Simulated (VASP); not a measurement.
# HfGe (P4/mmm) in VASP: reference runs

Reference runs on HfGe: the cell as given.

All numbers are computed with VASP 6.6.1; they aren't measurements. Logs are shortened: lines on timing, memory, paths and dates and some standing lists are left out, and cuts for length are marked.

### 1 Starting point

The structure is tetragonal, space group P4/mmm (No. 123). The conventional cell has a = 3.220 Å, b = 3.220 Å, c = 4.108 Å, α = 90.00°, β = 90.00°, γ = 90.00°. Around Hf (site symmetry 4/mmm) lie 4 Ge at 2.28 Å. Around Ge (site symmetry 4/mmm) lie 4 Hf at 2.28 Å.

The cell was built by a generator and needn't be a form met in nature.

### 2 Single point, PBE

The input, INCAR:

```
SYSTEM = HfGe
PREC = Accurate
ENCUT = 520
EDIFF = 1E-7
ISMEAR = -1
SIGMA = 0.05
LREAL = .False.
LASPH = .True.
NELM = 80
ALGO = Normal
ISIF = 2
LWAVE = .False.
LCHARG = .False.
GGA = PE
NBANDS = 19
```

The input, KPOINTS:

```
Automatic mesh
0
Gamma
  8 8 7
  0 0 0
```

The input, POSCAR:

```
HfGe
1.0
    3.2196660000      0.0000000000      0.0000000000
    0.0000000000      3.2196660000      0.0000000000
    0.0000000000      0.0000000000      4.1084277000
Hf Ge
1 1
Direct
    0.5000000000      0.5000000000      0.0000000000
    0.0000000000      0.0000000000      0.0000000000
```

Potentials or basis: VASP PAW PBE potentials, release 64 (Hf_pv, Ge_d).

Command:

```console
> cat potpaw_PBE.64/Hf_pv/POTCAR potpaw_PBE.64/Ge_d/POTCAR > POTCAR
> mpirun -np 1 vasp_std > vasp.out
```

OUTCAR:

```text
SYSTEM = HfGe
   PREC = Accurate
   ENCUT = 520
   EDIFF = 1E-7
   ISMEAR = -1
   LREAL = .False.
   LASPH = .True.
   NELM = 80
   ISIF = 2
   GGA = PE

 ion  position               nearest neighbor table
   1  0.500  0.500  0.000-   2 2.28   2 2.28   2 2.28   2 2.28
   2  0.000  0.000  0.000-   1 2.28   1 2.28   1 2.28   1 2.28

  LATTYP: Found a simple tetragonal cell.
 ALAT       =     3.2196660000
 C/A-ratio  =     1.2760415832

  Lattice vectors:

 A1 = (   3.2196660000,   0.0000000000,   0.0000000000)
 A2 = (   0.0000000000,   3.2196660000,   0.0000000000)
 A3 = (   0.0000000000,   0.0000000000,   4.1084277000)

Analysis of symmetry for initial positions (statically):
=====================================================================
 Subroutine PRICEL returns:
 Original cell was already a primitive cell.

 Routine SETGRP: Setting up the symmetry group for a
 simple tetragonal supercell.

 Subroutine GETGRP returns: Found 16 space group operations
 (whereof 16 operations were pure point group operations)
 out of a pool of 16 trial point group operations.

The static configuration has the point symmetry D_4h.

Analysis of symmetry for dynamics (positions and initial velocities):
=====================================================================
 Subroutine PRICEL returns:
 Original cell was already a primitive cell.

 Routine SETGRP: Setting up the symmetry group for a
 simple tetragonal supercell.

 Subroutine GETGRP returns: Found 16 space group operations
 (whereof 16 operations were pure point group operations)
 out of a pool of 16 trial point group operations.

The dynamic configuration has the point symmetry D_4h.

 Subroutine INISYM returns: Found 16 space group operations
 (whereof 16 operations are pure point group operations),
 and found     1 'primitive' translations

----------------------------------------------------------------------------------------

                                     Primitive cell

  volume of cell :      42.5890

  direct lattice vectors                    reciprocal lattice vectors
     3.219666000  0.000000000  0.000000000     0.310591223  0.000000000  0.000000000
     0.000000000  3.219666000  0.000000000     0.000000000  0.310591223  0.000000000
     0.000000000  0.000000000  4.108427700     0.000000000  0.000000000  0.243402117

  length of vectors
     3.219666000  3.219666000  4.108427700     0.310591223  0.310591223  0.243402117

  position of ions in fractional coordinates (direct lattice)
     0.500000000  0.500000000  0.000000000
     0.000000000  0.000000000  0.000000000

  ion indices of the primitive-cell ions
   primitive index   ion index
                 1           1
                 2           2

----------------------------------------------------------------------------------------

 KPOINTS: Automatic mesh

Automatic generation of k-mesh.
 Grid dimensions read from file:
 generate k-points for:    8    8    7

 Generating k-lattice:

  Cartesian coordinates                     Fractional coordinates (reciprocal lattice)
     0.038823903  0.000000000  0.000000000     0.125000000  0.000000000  0.000000000
     0.000000000  0.038823903  0.000000000     0.000000000  0.125000000  0.000000000
     0.000000000  0.000000000  0.034771731     0.000000000  0.000000000  0.142857143

  Length of vectors
     0.038823903  0.038823903  0.034771731

  Shift w.r.t. Gamma in fractional coordinates (k-lattice)
     0.000000000  0.000000000  0.000000000

 Subroutine IBZKPT returns following result:
 ===========================================

 Found     60 irreducible k-points:

 Following reciprocal coordinates:
            Coordinates               Weight
  0.000000  0.000000  0.000000      1.000000
  0.125000  0.000000  0.000000      4.000000
  0.250000  0.000000  0.000000      4.000000
  0.375000  0.000000  0.000000      4.000000
  0.500000  0.000000  0.000000      2.000000
  0.125000  0.125000  0.000000      4.000000
[... 16 lines left out ...]
  0.375000  0.125000  0.142857     16.000000
  0.500000  0.125000  0.142857      8.000000
 [... further k-points ...]
   k-points           NKPTS =     60   k-points in BZ     NKDIM =     60   number of bands    NBANDS=     19
   number of dos      NEDOS =    301   number of ions     NIONS =      2
   total plane-waves  NPLWV =  18432
   dimension x,y,z NGX =    24 NGY =   24 NGZ =   32
   dimension x,y,z NGXF=    48 NGYF=   48 NGZF=   64
   ions per type =               1   1
   NGX,Y,Z   is equivalent  to a cutoff of  12.39, 12.39, 12.95 a.u.
   NGXF,Y,Z  is equivalent  to a cutoff of  24.78, 24.78, 25.90 a.u.
 SYSTEM =  HfGe
   PREC   = accura    normal or accurate (medium, high low for compatibility)
   ISTART =      0    job   : 0-new  1-cont  2-samecut
   ICHARG =      2    charge: 1-file 2-atom 10-const
   ISPIN  =      1    spin polarized calculation?
   LNONCOLLINEAR =      F non collinear calculations
   LSORBIT =      F    spin-orbit coupling
   LASPH  =      T    aspherical Exc in radial PAW
   ENCUT  =  520.0 eV  38.22 Ry    6.18 a.u.   5.99  5.99  7.64*2*pi/ulx,y,z
   NELM   =     80;   NELMIN=  2; NELMDL= -5     # of ELM steps
   EDIFF  = 0.1E-06   stopping-criterion for ELM
   LREAL  =      F    real-space projection
   EDIFFG = 0.1E-05   stopping-criterion for IOM
   NSW    =      0    number of steps for IOM
   IBRION =     -1    ionic relax: 0-MD 1-quasi-New 2-CG
   NFREE  =      0    steps in history (QN), initial steepest desc. (CG)
   ISIF   =      2    stress and relaxation
   ISYM   =      2    0-nonsym 1-usesym 2-fastsym
   POTIM  = 0.5000    time-step for ionic-motion
   TEBEG  =    0.0;   TEEND  =   0.0 temperature during run
   PSTRESS=    0.0 pullay stress
   NELECT =      24.0000    total number of electrons
   NUPDOWN=      -1.0000    fix difference up-down
   EMIN   =  10.00;   EMAX   =-10.00  energy-range for DOS
   EFERMI =   0.00;   METHOD = LEGACY
   ISMEAR =    -1;   SIGMA  =   0.05  broadening in eV -4-tet -1-fermi 0-gaus
   EFERMI_NEDOS =   21; number of points for ismear=-14 and -15
   IALGO  =     38    algorithm
   IMIX   =      4    mixing-type and parameters
     AMIX     =   0.40;   BMIX     =  1.00
     AMIX_MAG =   1.60;   BMIX_MAG =  1.00
  volume/ion in A,a.u.               =      21.29       143.70
  Fermi-wavevector in a.u.,A,eV,Ry     =   1.352216  2.555318 24.878100  1.828489
  Thomas-Fermi vector in A             =   2.479573
   LORBIT       =      0    0 simple, 1 ext, 2 COOP (PROOUT), +10 PAW based schemes
   GGA     = PE    functional components
   LHFCALC =     F    Hartree Fock is set to
   AEXX    =    0.0000 exact exchange contribution
   IVDW    =     0    specifies the selected vdW correction
   LEPSILON=     F    determine dielectric tensor
   LRPA    =     F    only Hartree local field effects (RPA)
 non-spin polarized calculation
  energy-cutoff  :      520.00
  volume of cell :       42.59
 maximum number of plane-waves:      1176
 NGX is ok and might be reduce to    24
   NGX = 11   NGY = 11   NGZ = 15

 number of electron      23.9999991 magnetization

 Free energy of the ion-electron system (eV)
  ---------------------------------------------------
  ext. energy  EPLUGINS =         0.00000000
  ---------------------------------------------------
  free energy    TOTEN  =       -10.40364482 eV

  energy without entropy =      -10.38945456  energy(sigma->0) =      -10.39654969

 E-fermi :   4.5564     XC(G=0): -10.4720

 val. band max:        4.5418664752   @ k =   0.5000   0.3750   0.4286
 cond. band min:       4.5590099645   @ k =   0.0000   0.0000   0.0000
 fundamental gap:      0.0171434894
 Fermi energy:         4.5563781622

 k-point     1 :       0.0000    0.0000    0.0000
  band No.  band energies     occupation
      1     -25.6400      2.00000
      2     -25.1888      2.00000
      3     -25.1888      2.00000
      4     -19.1400      2.00000
      5     -19.0377      2.00000
      6     -18.9715      2.00000
[... 11 lines left out ...]
     18      13.8902      0.00000
     19      15.8655      0.00000

 k-point     2 :       0.1250    0.0000    0.0000
  band No.  band energies     occupation
      1     -25.6352      2.00000
      2     -25.2862      2.00000
      3     -25.2080      2.00000
      4     -19.0862      2.00000
      5     -19.0211      2.00000
      6     -18.9501      2.00000
[... 11 lines left out ...]
     18      13.5967      0.00000
     19      16.6967      0.00000

 k-point     3 :       0.2500    0.0000    0.0000
  band No.  band energies     occupation
      1     -25.6236      2.00000
      2     -25.5123      2.00000
      3     -25.2533      2.00000
      4     -18.9845      2.00000
      5     -18.9559      2.00000
      6     -18.9206      2.00000
[... 11 lines left out ...]
     18      14.2023      0.00000
     19      16.4950      0.00000

 k-point     4 :       0.3750    0.0000    0.0000
  band No.  band energies     occupation
      1     -25.7269      2.00000
      2     -25.6120      2.00000
      3     -25.2974      2.00000
      4     -18.9500      2.00000
      5     -18.9186      2.00000
      6     -18.9125      2.00000
[... 11 lines left out ...]
     18      14.8073      0.00000
     19      15.7300      0.00000

 k-point     5 :       0.5000    0.0000    0.0000
  band No.  band energies     occupation
      1     -25.8128      2.00000
      2     -25.6072      2.00000
      3     -25.3153      2.00000
      4     -18.9360      2.00000
      5     -18.9178      2.00000
      6     -18.9105      2.00000
[... 11 lines left out ...]
     18      13.5041      0.00000
     19      14.3975      0.00000
[... 334 lines left out ...]
      2     -25.3356      2.00000
      3     -25.2575      2.00000
      4     -19.0703      2.00000
      5     -19.0057      2.00000
      6     -18.9267      2.00000
[... 11 lines left out ...]
     18      14.0451      0.00000
     19      16.3549      0.00000

 k-point    22 :       0.2500    0.1250    0.1429
  band No.  band energies     occupation
      1     -25.6220      2.00000
      2     -25.5188      2.00000
      3     -25.3082      2.00000
      4     -19.0091      2.00000
      5     -18.9698      2.00000
      6     -18.9278      2.00000
[... 11 lines left out ...]
     18      13.4335      0.00000
     19      14.9851      0.00000

 k-point    23 :       0.3750    0.1250    0.1429
  band No.  band energies     occupation
      1     -25.7076      2.00000
      2     -25.6090      2.00000
      3     -25.3451      2.00000
      4     -18.9480      2.00000
      5     -18.9251      2.00000
      6     -18.9138      2.00000
[... 11 lines left out ...]
     18      13.5279      0.00000
     19      14.7680      0.00000

 k-point    24 :       0.5000    0.1250    0.1429
  band No.  band energies     occupation
      1     -25.7843      2.00000
      2     -25.6036      2.00000
      3     -25.3595      2.00000
      4     -18.9321      2.00000
      5     -18.9221      2.00000
      6     -18.9158      2.00000
[... 11 lines left out ...]
     18      12.4094      0.00000
     19      14.5773      0.00000

 [... further k-points ...]
[... 5 lines left out ...]
  --------------------------------------------------------------------------------------
  -------------------------------------------------------------------------------------
  Total       24.6500746     24.6500746     -0.4508132      0.0000000      0.0000000      0.0000000
  in kB      927.3240632    927.3240632    -16.9593794      0.0000000      0.0000000      0.0000000
  external PRESSURE =     612.5629157 kB  Pullay stress =       0.0000000 kB

 VOLUME and BASIS-vectors are now :
 -----------------------------------------------------------------------------
  energy-cutoff  :      520.00
  volume of cell :       42.59
      direct lattice vectors                 reciprocal lattice vectors
     3.219666000  0.000000000  0.000000000     0.310591223  0.000000000  0.000000000
     0.000000000  3.219666000  0.000000000     0.000000000  0.310591223  0.000000000
     0.000000000  0.000000000  4.108427700     0.000000000  0.000000000  0.243402117

 POSITION                                       TOTAL-FORCE (eV/Angst)
 -----------------------------------------------------------------------------------
      1.60983      1.60983      0.00000         0.000000      0.000000      0.000000
      0.00000      0.00000      0.00000         0.000000      0.000000      0.000000
 -----------------------------------------------------------------------------------
    total drift:                                0.000000     -0.000000     -0.000000

  FREE ENERGIE OF THE ION-ELECTRON SYSTEM (eV)
  ---------------------------------------------------
  free  energy   TOTEN  =       -10.4036448165 eV

  energy  without entropy=      -10.3894545645  energy(sigma->0) =      -10.39654969
```

It took 32 s on 1 thread of Intel Xeon Platinum 8559C (Emerald Rapids), shared host; peak memory 0.17 GiB.

Results:

```yaml
Free_energy: -10.4036 eV
Pressure: 61.3 GPa
Band_gap_on_the_k_mesh: none (metal or under the smearing width)
```

Stress tensor (GPa, compression positive):
```
92.73  0.00  0.00
 0.00 92.73  0.00
 0.00  0.00 -1.70
```

Caveat: the pressure on the cell as given is tens of GPa. The run has no spin-orbit coupling, so splittings on Hf are missing.
